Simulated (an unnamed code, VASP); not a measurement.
# CuN3 in two plane-wave programs

One calculation is typed for both programs; each brings its own data sets. How far apart do they land? The cell is generated by rule, not measured, and may not be a known phase. The cell is taken from a series of runs on this material, whose earlier steps may have relaxed, scaled, displaced or heated it; both programs get it as it stands.

Program: the unnamed code. Level of theory: plane waves, with VASP 6.6.1 beside it; LDA. Results are calculated unless marked as measured.

The structure was built from a prototype and need not be the compound's stable phase.

## (1) Starting point

Symmetry: I-4m2, No. 119, tetragonal system. Conventional cell: a = 6.394 Å, b = 6.394 Å, c = 3.455 Å, α = 90.00°, β = 90.00°, γ = 90.00°. Nearest to N lie 1 N at 1.09 Å. Nearest to N lie 2 Cu at 1.73 Å. Nearest to Cu lie 2 N at 1.73 Å. Farther neighbours and most contacts between anions are not listed.

## (2) the unnamed code: zone-centre phonons, LDA

The unnamed code runs on its default PAW (the set named soft_2) files.

Second derivatives magnify differences that forces hide, and they need a tight electronic threshold.

input.yaml

```yaml
crystal:
  lattice:
    - [-3.1969779661, 3.1969779661, 1.7276976002]
    - [3.1969779661, -3.1969779661, 1.7276976002]
    - [3.1969779661, 3.1969779661, -1.7276976002]
  atoms:
    - { symbol: "N", position: [0.0926092023, 0.5926092023, 0.5] }
    - { symbol: "N", position: [0.5, 0.5, 0.0] }
    - { symbol: "N", position: [0.4073907977, 0.9073907977, 0.5] }
    - { symbol: Cu, position: [0.0, 0.0, 0.0] }
kpoints:
  mp_grid: { grid: [14, 14, 14] }
hamiltonian:
  xc: lda
scf:
  occupations: { method: methfessel_paxton, width: 0.2 }
output:
  eigenvalues: true
phonons:
  method: dfpt
```

Started as:

```
$ dft run input.yaml --threads 8 --pin off --max-ram 14336MiB --backend cpu --events-out ev --progress --plain --runs-dir out
```

Numbers of over 12 decimals in the logs are rounded to 6 here.

What it wrote:

```text
zone centre: on kpoints.mp_grid the ground state, and the responses unless they are solved on pairs of k-points, stand on 428 of the mesh's 2744 k-points, reduced under 4 symmetry operations, with k and −k counted as one. Each operation leaves every solved displacement unchanged or reverses it
Engine: dft, x86_64-unknown-linux-gnu
Pseudopotentials: kind: paw
Pseudopotential: N, paw, valence charge 5, recommended cutoff 420 eV (normal), N.paw
Pseudopotential: Cu, paw, valence charge 19, recommended cutoff 420 eV (normal), Cu.paw
Functional definition: SPW92
  exchange = slater_x
  correlation = pw_c
Crystal: 4 atoms, lattice volume = 70.633 Å³
Basis set: ecut = 420 eV, 1373 PW (Γ), exchange–correlation on 72×72×72 points (8 copies of the dense FFT grid, shifted against one another)
Bands: 21, of which v1, the nominal top of the filled ones, is band 17 counted from 1 (16 counted from 0)
Symmetry: 8 space group operations
k-points: 428 of 2744 (irreducible under 4 space group operations, time reversal used)
Non-local potential: N, projectors of the file, l = 0: 2, l = 1: 2, l = 2: 1
Non-local potential: Cu, projectors of the file, l = 0: 3, l = 1: 2, l = 2: 3, l = 3: 1
PAW form: soft (Blöchl's): semilocal exchange-correlation on the pseudo side does not see the compensation charge
PAW frozen core: N, regenerated for the run's functional, and the local potential with it (the file was generated under x = pbe(κ = 0.804, μ = 0.219515), c = pbe(β = 0.066725))
PAW frozen core: Cu, regenerated for the run's functional, and the local potential with it (the file was generated under x = pbe(κ = 0.804, μ = 0.219515), c = pbe(β = 0.066725))
PAW one-centre angular grid: N, 110 points (default); XC on 64 Gauss nodes
PAW one-centre angular grid: Cu, 590 points (default); XC on 64 Gauss nodes
Initial density: superposition of atomic densities (neutral atoms: chi_scale 0, normalization atom), corrected by the library's trained network
Initial wavefunctions: pseudopotential atomic-orbital guess
Functional: x = slater, c = lda
SCF iter   1: F=—  HF=-7672.812164 eV  |F-HF|=—  |Δ(HF+E_count)|=         —  Δρ=1.48e-2  dr2=1.16e-1  ethr=1.77e-3  ⟨swp⟩=5.0  Hψ=41370  notcnv=0
preconditioner: auto → none  [insulator: Δε(μ)=0.257 eV  Ē_g=9.645 eV  σ=0.200 eV  W_gap=0.87  n_scr=16 (ndim 8)  ℏωp=22.5 eV  f_vac=0.200  D(μ)=0.44/eV (n_scr^D=0)  ε∞_Penn≈6.5]
SCF iter   2: F=—  HF=-7672.783303 eV  |F-HF|=—  |Δ(HF+E_count)|=   2.89e-2  S|Δr|=    0.00e0  Δρ=6.90e-3  dr2=3.06e-2  ethr=3.42e-4  ⟨swp⟩=2.0  Hψ=18888  notcnv=0
SCF iter   3: F=—  HF=-7672.773695 eV  |F-HF|=—  |Δ(HF+E_count)|=   9.61e-3  S|Δr|=    0.00e0  Δρ=2.77e-3  dr2=2.05e-3  ethr=8.99e-5  ⟨swp⟩=2.0  Hψ=14136  notcnv=0
SCF iter   4: F=—  HF=-7672.773381 eV  |F-HF|=—  |Δ(HF+E_count)|=   3.14e-4  S|Δr|=    0.00e0  Δρ=1.70e-3  dr2=1.63e-3  ethr=6.03e-6  ⟨swp⟩=3.0  Hψ=21604  notcnv=0
SCF iter   5: F=—  HF=-7672.773356 eV  |F-HF|=—  |Δ(HF+E_count)|=   2.49e-5  S|Δr|=    0.00e0  Δρ=1.99e-3  dr2=1.99e-3  ethr=4.79e-6  ⟨swp⟩=2.0  Hψ=13058  notcnv=0
SCF iter   6: F=—  HF=-7672.773143 eV  |F-HF|=—  |Δ(HF+E_count)|=   2.14e-4  S|Δr|=    0.00e0  Δρ=7.71e-4  dr2=2.99e-4  ethr=4.79e-6  ⟨swp⟩=1.2  Hψ=9046  notcnv=0
SCF iter   7: F=—  HF=-7672.773106 eV  |F-HF|=—  |Δ(HF+E_count)|=   3.67e-5  S|Δr|=    0.00e0  Δρ=1.62e-4  dr2=1.29e-5  ethr=8.78e-7  ⟨swp⟩=1.2  Hψ=9046  notcnv=0
SCF iter   8: F=—  HF=-7672.773108 eV  |F-HF|=—  |Δ(HF+E_count)|=   2.20e-6  S|Δr|=    0.00e0  Δρ=1.30e-5  dr2=6.00e-8  ethr=3.79e-8  ⟨swp⟩=2.0  Hψ=11059  notcnv=0
SCF iter   9: F=—  HF=-7672.773108 eV  |F-HF|=—  |Δ(HF+E_count)|=   2.45e-7  S|Δr|=    0.00e0  Δρ=4.67e-6  dr2=1.26e-8  ethr=1.76e-10  ⟨swp⟩=2.0  Hψ=13837  notcnv=0
SCF iter  10: F=—  HF=-7672.773108 eV  |F-HF|=—  |Δ(HF+E_count)|=   1.97e-9  S|Δr|=    0.00e0  Δρ=1.17e-6  dr2=8.95e-10  ethr=3.71e-11  ⟨swp⟩=1.9  Hψ=10406  notcnv=0
SCF iter  11: F=—  HF=-7672.773108 eV  |F-HF|=—  |Δ(HF+E_count)|=  1.44e-10  S|Δr|=    0.00e0  Δρ=2.03e-7  dr2=1.41e-11  ethr=2.63e-12  ⟨swp⟩=2.0  Hψ=12044  notcnv=0
SCF iter  12: F=-7672.773108 eV  HF=-7672.773108 eV  |F-HF|=1.82e-12  |Δ(HF+E_count)|=  3.64e-12  S|Δr|=    0.00e0  Δρ=5.85e-8  dr2=7.06e-13  ethr=1.00e-12  ⟨swp⟩=6.0  Hψ=38676  notcnv=0
SCF 1 converged in 12 iterations: F = -7672.773108 eV  dr2 = 7.06e-13
  greatest PAW one-centre occupation: 1.000 electrons in one spin orbital (limit 2), on the Cu atom at site 3 (counted from 0), in its partial waves of l = 0
DFPT response loops at Γ: preconditioner auto → none (partly filled bands, converged f_vac=0.204); β = 0.50; Broyden in place of MSR1
SCF converged after 12 iterations
Stability not checked: this state was not tested for a lower state beside it, because cold or Methfessel-Paxton smearing, or corrected tetrahedra, fill the levels in a way that the test cannot read (fill_not_monotonic; see scf.lower_state_search)
Free energy (F): -7672.773108 eV
Harris-Foulkes:  -7672.773108 eV  (|F-HF|=1.82e-12)
Internal energy: -7672.783363 eV  (E = F + TS)
E sigma→0 (E₀):  -7672.775672 eV
Entropy (-TS):   0.010254 eV (2.564 meV/atom)
Fermi energy:    1.644745 eV
Step filling:    the computed levels leave a gap of 0.2762 eV = 1.4 smearing widths at the electron count; against every level under it full and every level over it empty, smearing changes F+E_penalty+E_count by +4.389 meV and its σ→0 estimate by +1.826 meV
--- Per-component energies (eV) ---
  E_band       = -740.440397
  E_kinetic    = 672.881226
  E_local      = -7244.130092  (includes V_loc(G=0)·N_el)
  E_nonlocal   = 529.203337
  E_hartree    = 3061.146325
  E_xc         = -258.005949
  E_vxc        = -331.035594  (∫ρ·V_xc dr)
  E_paw        = -1935.145366  (= ΣΔE_a)
  E_vpaw       = -489.652381  (= ΣTr[D̂ρ^β])
  E_aug_tail   = 0.000491  (compensation charges beyond the density's cutoff)
  E_ewald      = -2499.423128
  E_core_change = 0.689792  (= ΣΔE_core)
  E_smearing   = 0.010254  (= −TS)
  E_closure    = -0.000000  (closes the sum)
  Σ components = -7672.773108   (vs F -7672.773108, Δ=0.00e0)
--- Band table (eV; the first three rows and the last of 428) ---
  k-point 0: bands = [... 13 lower, -0.7475, -0.7440, -0.3834, 0.5589, 0.5589, 6.1100, 6.5855, 6.5855]
  k-point 1: bands = [... 13 lower, -0.7459, -0.7395, -0.3839, 0.5437, 0.5529, 6.1357, 6.5884, 6.5936]
  k-point 2: bands = [... 13 lower, -0.7413, -0.7264, -0.3855, 0.5004, 0.5359, 6.2022, 6.6060, 6.6145]
  k-point 427: bands = [... 13 lower, -0.7260, -0.6937, -0.4075, 0.3875, 0.3875, 6.6873, 6.6873, 7.6229]
--- Phonons (Γ-DFPT): 7 representative perturbations + reference, on 428 of 2744 k-points (Σ response iterations 23) ---
  k mesh reduced under 4 symmetry operations, with k and −k counted as one. Each operation leaves every solved displacement unchanged or reverses it
  ASR residual: 4.280e-4 → 0.000e0 eV/Å²; symmetrization residual: 9.894e-5 eV/Å²
  ASR residual per site (eV/Å²): 8.03e-5 5.84e-5 8.03e-5 4.28e-4
  Γ frequencies (cm⁻¹): -420.58 -420.58 0.00 0.00 0.00 22.62 84.30 84.30 445.41 445.41 959.69 2451.85
  non-analytic LO–TO correction: not included (Born effective charges unavailable; polar crystals: no LO–TO splitting at Γ)
```

It took 94 s on 8 threads of Intel Xeon Platinum 8259CL at 2.50GHz (Skylake/Cascade Lake), shared host; peak memory 2 GiB.

(Continued in part 2 of 3.)

[Lines on the potential files, build, host, timing and source positions are cut from VASP's logs without a mark.]

[Logs are printed without paths, hosts, clocks, repeated set-up lines and the standing remarks that a program may print on its own settings, such as how far it seeks lower states.]

[Hosts, paths, dates, database ids (printed as entryN), source tags and the programs' standing remarks are cut or masked in the printed files.]

[VASP runs that did not converge can be left out without a line of their own.]
